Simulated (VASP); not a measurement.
# Si (P6_3/mmc) in VASP: further runs

Runs on Si. Level: PBE. Tasks: single point, relaxation of cell and atoms.

Everything below comes from runs of VASP 6.6.1. Logs are shortened: lines on timing, memory, paths and dates and some standing lists are left out, and cuts for length are marked.

### Step 1. The crystal as given

Symmetry: P6_3/mmc, No. 194, hexagonal system. Conventional cell: a = 2.447 Å, b = 2.447 Å, c = 4.067 Å, α = 90.00°, β = 90.00°, γ = 120.00°. Si (site symmetry -6m2) has 12 Si at 2.45 to 2.48 Å as nearest neighbours.

This isn't the form of Si at room conditions, which is diamond.

### Step 2. Single point, PBE

INCAR

```
SYSTEM = Si
PREC = Accurate ; ENCUT = 520
EDIFF = 1E-6 ; ISMEAR = -1
SIGMA = 0.1 ; LREAL = .FALSE.
LASPH = .TRUE. ; NELM = 60
ALGO = Normal ; ISIF = 2
LWAVE = .FALSE. ; LCHARG = .FALSE.
GGA = PE ; NBANDS = 11
```

KPOINTS

```
regular mesh
0
G
  17 17 9
  0 0 0
```

POSCAR

```
Si
1.0
    2.4466617508      0.0000000000      0.0000000000
   -1.2233308754      2.1188712307      0.0000000000
    0.0000000000      0.0000000000      4.0668125800
Si
2
Direct
    0.3333333333      0.6666666667      0.2500000000
    0.6666666667      0.3333333333      0.7500000000
```

Potentials or basis: VASP PAW PBE potentials, release 64 (Si).

Run with:

```console
> cat potpaw_PBE.64/Si/POTCAR > POTCAR
> mpirun -np 1 vasp_std > vasp.out
```

OUTCAR:

```text
SYSTEM = Si
   PREC = Accurate
   ENCUT = 520
   EDIFF = 1E-6
   ISMEAR = -1
   LREAL = .FALSE.
   LASPH = .TRUE.
   NELM = 60
   ISIF = 2
   GGA = PE

 ion  position               nearest neighbor table
   1  0.333  0.667  0.250-   2 2.48   2 2.48   2 2.48   2 2.48   2 2.48   2 2.48
   2  0.667  0.333  0.750-   1 2.48   1 2.48   1 2.48   1 2.48   1 2.48   1 2.48

  LATTYP: Found a hexagonal cell.
 ALAT       =     2.4466617508
 C/A-ratio  =     1.6621883179

  Lattice vectors:

 A1 = (   2.4466617508,   0.0000000000,   0.0000000000)
 A2 = (  -1.2233308754,   2.1188712307,   0.0000000000)
 A3 = (   0.0000000000,   0.0000000000,   4.0668125800)

Analysis of symmetry for initial positions (statically):
=====================================================================
 Subroutine PRICEL returns:
 Original cell was already a primitive cell.

 Routine SETGRP: Setting up the symmetry group for a
 hexagonal supercell.

 Subroutine GETGRP returns: Found 24 space group operations
 (whereof 12 operations were pure point group operations)
 out of a pool of 24 trial point group operations.

The static configuration has the point symmetry D_3d.
 The point group associated with its full space group is D_6h.

Analysis of symmetry for dynamics (positions and initial velocities):
=====================================================================
 Subroutine PRICEL returns:
 Original cell was already a primitive cell.

 Routine SETGRP: Setting up the symmetry group for a
 hexagonal supercell.

 Subroutine GETGRP returns: Found 24 space group operations
 (whereof 12 operations were pure point group operations)
 out of a pool of 24 trial point group operations.

The dynamic configuration has the point symmetry D_3d.
 The point group associated with its full space group is D_6h.

 Subroutine INISYM returns: Found 24 space group operations
 (whereof 12 operations are pure point group operations),
 and found     1 'primitive' translations

----------------------------------------------------------------------------------------

                                     Primitive cell

  volume of cell :      21.0830

  direct lattice vectors                    reciprocal lattice vectors
     2.446661751  0.000000000  0.000000000     0.408720167  0.235974699  0.000000000
    -1.223330875  2.118871231  0.000000000     0.000000000  0.471949397  0.000000000
     0.000000000  0.000000000  4.066812580     0.000000000  0.000000000  0.245892817

  length of vectors
     2.446661751  2.446661751  4.066812580     0.471949397  0.471949397  0.245892817

  position of ions in fractional coordinates (direct lattice)
     0.333333333  0.666666667  0.250000000
     0.666666667  0.333333333  0.750000000

  ion indices of the primitive-cell ions
   primitive index   ion index
                 1           1
                 2           2

----------------------------------------------------------------------------------------

 KPOINTS: regular mesh

Automatic generation of k-mesh.
 Grid dimensions read from file:
 generate k-points for:   17   17    9

 Generating k-lattice:

  Cartesian coordinates                     Fractional coordinates (reciprocal lattice)
     0.024042363  0.013880865  0.000000000     0.058823529  0.000000000  0.000000000
     0.000000000  0.027761729  0.000000000     0.000000000  0.058823529  0.000000000
     0.000000000  0.000000000  0.027321424     0.000000000  0.000000000  0.111111111

  Length of vectors
     0.027761729  0.027761729  0.027321424

  Shift w.r.t. Gamma in fractional coordinates (k-lattice)
     0.000000000  0.000000000  0.000000000

 Subroutine IBZKPT returns following result:
 ===========================================

 Found    165 irreducible k-points:

 Following reciprocal coordinates:
            Coordinates               Weight
  0.000000  0.000000  0.000000      1.000000
  0.058824  0.000000  0.000000      6.000000
  0.117647  0.000000  0.000000      6.000000
  0.176471  0.000000  0.000000      6.000000
  0.235294  0.000000  0.000000      6.000000
  0.294118  0.000000  0.000000      6.000000
[... 16 lines left out ...]
  0.411765  0.117647  0.000000     12.000000
  0.176471  0.176471  0.000000      6.000000
 [... further k-points ...]
   k-points           NKPTS =    165   k-points in BZ     NKDIM =    165   number of bands    NBANDS=     11
   number of dos      NEDOS =    301   number of ions     NIONS =      2
   total plane-waves  NPLWV =   9720
   dimension x,y,z NGX =    18 NGY =   18 NGZ =   30
   dimension x,y,z NGXF=    36 NGYF=   36 NGZF=   60
   ions per type =               2
   NGX,Y,Z   is equivalent  to a cutoff of  12.23, 12.23, 12.26 a.u.
   NGXF,Y,Z  is equivalent  to a cutoff of  24.46, 24.46, 24.53 a.u.
 SYSTEM =  Si
   PREC   = accura    normal or accurate (medium, high low for compatibility)
   ISTART =      0    job   : 0-new  1-cont  2-samecut
   ICHARG =      2    charge: 1-file 2-atom 10-const
   ISPIN  =      1    spin polarized calculation?
   LNONCOLLINEAR =      F non collinear calculations
   LSORBIT =      F    spin-orbit coupling
   LASPH  =      T    aspherical Exc in radial PAW
   ENCUT  =  520.0 eV  38.22 Ry    6.18 a.u.   4.55  4.55  7.56*2*pi/ulx,y,z
   NELM   =     60;   NELMIN=  2; NELMDL= -5     # of ELM steps
   EDIFF  = 0.1E-05   stopping-criterion for ELM
   LREAL  =      F    real-space projection
   EDIFFG = 0.1E-04   stopping-criterion for IOM
   NSW    =      0    number of steps for IOM
   IBRION =     -1    ionic relax: 0-MD 1-quasi-New 2-CG
   NFREE  =      0    steps in history (QN), initial steepest desc. (CG)
   ISIF   =      2    stress and relaxation
   ISYM   =      2    0-nonsym 1-usesym 2-fastsym
   POTIM  = 0.5000    time-step for ionic-motion
   TEBEG  =    0.0;   TEEND  =   0.0 temperature during run
   PSTRESS=    0.0 pullay stress
   NELECT =       8.0000    total number of electrons
   NUPDOWN=      -1.0000    fix difference up-down
   EMIN   =  10.00;   EMAX   =-10.00  energy-range for DOS
   EFERMI =   0.00;   METHOD = LEGACY
   ISMEAR =    -1;   SIGMA  =   0.10  broadening in eV -4-tet -1-fermi 0-gaus
   EFERMI_NEDOS =   21; number of points for ismear=-14 and -15
   IALGO  =     38    algorithm
   IMIX   =      4    mixing-type and parameters
     AMIX     =   0.40;   BMIX     =  1.00
     AMIX_MAG =   1.60;   BMIX_MAG =  1.00
  volume/ion in A,a.u.               =      10.54        71.14
  Fermi-wavevector in a.u.,A,eV,Ry     =   1.185206  2.239715 19.112293  1.404714
  Thomas-Fermi vector in A             =   2.321405
   LORBIT       =      0    0 simple, 1 ext, 2 COOP (PROOUT), +10 PAW based schemes
   GGA     = PE    functional components
   LHFCALC =     F    Hartree Fock is set to
   AEXX    =    0.0000 exact exchange contribution
   IVDW    =     0    specifies the selected vdW correction
   LEPSILON=     F    determine dielectric tensor
   LRPA    =     F    only Hartree local field effects (RPA)
 non-spin polarized calculation
  energy-cutoff  :      520.00
  volume of cell :       21.08
 maximum number of plane-waves:       586
   NGX =  9   NGY =  9   NGZ = 15

 number of electron       8.0000001 magnetization

 Free energy of the ion-electron system (eV)
  ---------------------------------------------------
  ext. energy  EPLUGINS =         0.00000000
  ---------------------------------------------------
  free energy    TOTEN  =        -8.87865342 eV

  energy without entropy =       -8.85841897  energy(sigma->0) =       -8.86853620

 E-fermi :  14.8498     XC(G=0): -12.5215

 val. band max:       14.8273403795   @ k =   0.3529   0.1765   0.4444
 cond. band min:      14.8616456663   @ k =   0.3529   0.0588   0.2222
 fundamental gap:      0.0343052868
 Fermi energy:        14.8497570073

 k-point     1 :       0.0000    0.0000    0.0000
  band No.  band energies     occupation
      1      -2.8053      2.00000
      2       5.6049      2.00000
      3       5.9363      2.00000
      4      26.0537      0.00000
      5      26.0537      0.00000
      6      26.4855      0.00000
      7      26.4855      0.00000
      8      27.2459      0.00000
      9      30.0244      0.00000
     10      31.0046      0.00000
     11      32.4129      0.00000

 k-point     2 :       0.0588    0.0000    0.0000
  band No.  band energies     occupation
      1      -2.6934      2.00000
      2       5.7090      2.00000
      3       6.0440      2.00000
      4      23.8425      0.00000
      5      24.7493      0.00000
      6      26.2394      0.00000
      7      27.9704      0.00000
      8      28.1935      0.00000
      9      29.9401      0.00000
     10      30.9282      0.00000
     11      31.4425      0.00000

 k-point     3 :       0.1176    0.0000    0.0000
  band No.  band energies     occupation
      1      -2.3582      2.00000
      2       6.0213      2.00000
      3       6.3653      2.00000
      4      20.9860      0.00000
      5      23.4399      0.00000
      6      25.2273      0.00000
      7      27.9028      0.00000
      8      28.4822      0.00000
      9      29.6679      0.00000
     10      29.8168      0.00000
     11      30.5002      0.00000

 k-point     4 :       0.1765    0.0000    0.0000
  band No.  band energies     occupation
      1      -1.8012      2.00000
      2       6.5417      2.00000
      3       6.8945      2.00000
      4      18.1509      0.00000
      5      22.3160      0.00000
      6      23.9113      0.00000
      7      25.8579      0.00000
      8      26.1699      0.00000
      9      29.2420      0.00000
     10      29.8757      0.00000
     11      30.0711      0.00000

 k-point     5 :       0.2353    0.0000    0.0000
  band No.  band energies     occupation
      1      -1.0245      2.00000
      2       7.2700      2.00000
      3       7.6177      2.00000
      4      15.4516      0.00486
      5      21.3808      0.00000
      6      22.2610      0.00000
      7      23.1993      0.00000
      8      24.6015      0.00000
      9      28.4591      0.00000
     10      29.0705      0.00000
     11      29.9548      0.00000
[... 211 lines left out ...]
 k-point    21 :       0.2941    0.1176    0.0000
  band No.  band energies     occupation
      1       1.5004      2.00000
      2       9.4324      2.00000
      3       9.6557      2.00000
      4      11.3436      2.00000
      5      15.8609      0.00008
      6      18.5716      0.00000
      7      19.3780      0.00000
      8      24.1393      0.00000
      9      24.1876      0.00000
     10      26.6423      0.00000
     11      32.5504      0.00000

 k-point    22 :       0.3529    0.1176    0.0000
  band No.  band energies     occupation
      1       2.9084      2.00000
      2       8.1911      2.00000
      3      10.9872      2.00000
      4      11.6648      2.00000
      5      15.1891      0.06503
      6      16.4415      0.00000
      7      17.6925      0.00000
      8      23.6888      0.00000
      9      23.8379      0.00000
     10      26.2938      0.00000
     11      32.6864      0.00000

 k-point    23 :       0.4118    0.1176    0.0000
  band No.  band energies     occupation
      1       4.5119      2.00000
      2       6.3021      2.00000
      3      12.4301      2.00000
      4      12.9241      2.00000
      5      14.2443      1.99532
      6      14.5947      1.85528
      7      16.7258      0.00000
      8      23.4660      0.00000
      9      23.6619      0.00000
     10      26.1154      0.00000
     11      32.7036      0.00000

 k-point    24 :       0.1765    0.1765    0.0000
  band No.  band energies     occupation
      1       0.1882      2.00000
      2       8.4133      2.00000
      3       8.7046      2.00000
      4      14.6461      1.76913
      5      15.0112      0.33189
      6      21.8192      0.00000
      7      22.4336      0.00000
      8      23.5416      0.00000
      9      23.7307      0.00000
     10      29.3839      0.00000
     11      30.7374      0.00000

 [... further k-points ...]
[... 5 lines left out ...]
  --------------------------------------------------------------------------------------
  -------------------------------------------------------------------------------------
  Total        7.1933664      7.1933664      7.2022544      0.0000000     -0.0000000      0.0000000
  in kB      546.6509489    546.6509489    547.3263825      0.0000000     -0.0000000      0.0000000
  external PRESSURE =     546.8760934 kB  Pullay stress =       0.0000000 kB

 VOLUME and BASIS-vectors are now :
 -----------------------------------------------------------------------------
  energy-cutoff  :      520.00
  volume of cell :       21.08
      direct lattice vectors                 reciprocal lattice vectors
     2.446661751  0.000000000  0.000000000     0.408720167  0.235974699  0.000000000
    -1.223330875  2.118871231  0.000000000     0.000000000  0.471949397  0.000000000
     0.000000000  0.000000000  4.066812580     0.000000000  0.000000000  0.245892817

 POSITION                                       TOTAL-FORCE (eV/Angst)
 -----------------------------------------------------------------------------------
     -0.00000      1.41258      1.01670         0.000000      0.000000      0.000000
      1.22333      0.70629      3.05011        -0.000000     -0.000000      0.000000
 -----------------------------------------------------------------------------------
    total drift:                               -0.000000      0.000000     -0.000000

  FREE ENERGIE OF THE ION-ELECTRON SYSTEM (eV)
  ---------------------------------------------------
  free  energy   TOTEN  =        -8.8786534199 eV

  energy  without entropy=       -8.8584189705  energy(sigma->0) =       -8.86853620
```

It took 15 s on 1 thread of Intel Xeon 6975P-C (Granite Rapids), shared host; peak memory 0.14 GiB.

Results:

```yaml
Free_energy: -8.8787 eV
Pressure: 54.7 GPa
Band_gap_on_the_k_mesh: none (metal or under the smearing width)
```

Levels at points of the mesh, in eV from the Fermi level:
| k point | band 1 | band 2 | band 3 | band 4 | band 5 | band 6 | band 7 | band 8 | band 9 |
| --- | --- | --- | --- | --- | --- | --- | --- | --- | --- |
| (0.00, 0.00, 0.00) | -17.66 | -9.24 | -8.91 | 11.20 | 11.20 | 11.64 | 11.64 | 12.40 | 15.17 |

Caveat: the pressure on the cell as given is tens of GPa.

[end of part 1 of 2]
